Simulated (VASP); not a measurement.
OSZICAR of a VASP run on Au (fcc):

**OSZICAR**
```
       N       E                     dE             d eps       ncg     rms          rms(c)
DAV:   1     0.407686008890E+02    0.40769E+02   -0.57799E+03  2456   0.106E+03
DAV:   2    -0.309826283852E+01   -0.43867E+02   -0.40812E+02  2233   0.193E+02
DAV:   3    -0.345696465486E+01   -0.35870E+00   -0.35835E+00  2643   0.185E+01
DAV:   4    -0.345787072429E+01   -0.90607E-03   -0.90606E-03  2438   0.967E-01
DAV:   5    -0.345787656823E+01   -0.58439E-05   -0.58442E-05  2463   0.741E-02    0.965E+00
DAV:   6    -0.321074000239E+01    0.24714E+00   -0.77666E-01  2194   0.872E+00    0.610E+00
DAV:   7    -0.319085361932E+01    0.19886E-01   -0.81944E-02  2307   0.280E+00    0.280E+00
DAV:   8    -0.318853515813E+01    0.23185E-02   -0.25195E-03  2287   0.524E-01    0.264E-01
DAV:   9    -0.318851656389E+01    0.18594E-04   -0.22031E-05  2349   0.510E-02    0.242E-02
DAV:  10    -0.318852196932E+01   -0.54054E-05   -0.26878E-06  2357   0.201E-02    0.345E-03
DAV:  11    -0.318852189193E+01    0.77386E-07   -0.41762E-08  1133   0.206E-03
   1 F= -.21340801E+01 E0= -.21339299E+01  d E =-.213408E+01
```

Task: Which electronic solver shows in the log?

Result: It is blocked Davidson (ALGO = Normal, or the opening steps of other solvers). The INCAR had ALGO = Normal.

Task: Can the final energy be trusted as converged?

Result: Self-consistency was reached. It stopped with EDIFF = 1E-6, NELM = 100, NSW = 40 and EDIFFG = -0.02 after 1 ionic step (PBE GGA, plane waves, VASP's PBE PAW potentials (set 64)).

The compound is Au in the fcc structure. This run relaxes it under an external pressure of 10 GPa, so F and E0 in the last line include the PV term (an enthalpy) and lie above the last electronic step's energy.
